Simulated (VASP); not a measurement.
Input:

```
CELL_PARAMETERS angstrom
     -1.49397     1.49397     1.49397
      1.49397    -1.49397     1.49397
      1.49397     1.49397    -1.49397
ATOMIC_POSITIONS crystal
  V  0.00000 0.00000 0.00000
```

The numbers are results of PBE GGA, VASP's PBE PAW potentials (set 64) (plane waves; VASP), not measurements. Settings: 480 eV cut-off, 20×20×20 Γ-centred mesh, first-order Methfessel-Paxton smearing of 0.10 eV, potentials V_sv.

Stress in GPa, positive for a compressed cell; the cube axes lie along x, y and z, and the ions stay on their sites.

| strain | σxx | σyy | σzz |
|---|---|---|---|
| none | 1.55 | 1.55 | 1.55 |
| εzz = +0.5 % | 0.86 | 0.86 | 0.13 |
| εzz = -0.5 % | 2.26 | 2.26 | 3.01 |
| εzz = +1.0 % | 0.18 | 0.18 | -1.25 |
| εzz = -1.0 % | 2.99 | 2.99 | 4.53 |
| εzz = +1.5 % | -0.49 | -0.49 | -2.58 |
| εzz = -1.5 % | 3.74 | 3.74 | 6.07 |
| εzz = +2.0 % | -1.15 | -1.15 | -3.86 |
| εzz = -2.0 % | 4.51 | 4.51 | 7.65 |

Task: Fit C11 and C12 to these rows, and predict the stress for εzz = -3.0 %.

Result: Least squares on Δσ_i = −C11 ε_i − C12 (ε_j + ε_k) over all components shown gives C11 = 288 GPa and C12 = 141 GPa, and so σxx, σyy, σzz = 5.79, 5.79, 10.19 GPa. The run gave 6.18, 6.18, 10.84 GPa; the difference holds the non-linear terms and numerical noise.

Left out are shears, moved atoms, failed runs and, from the fit, strains over 2.5 %.

The compound is V in the bcc structure. The run is not spin-polarised, so no magnetic state was tried.
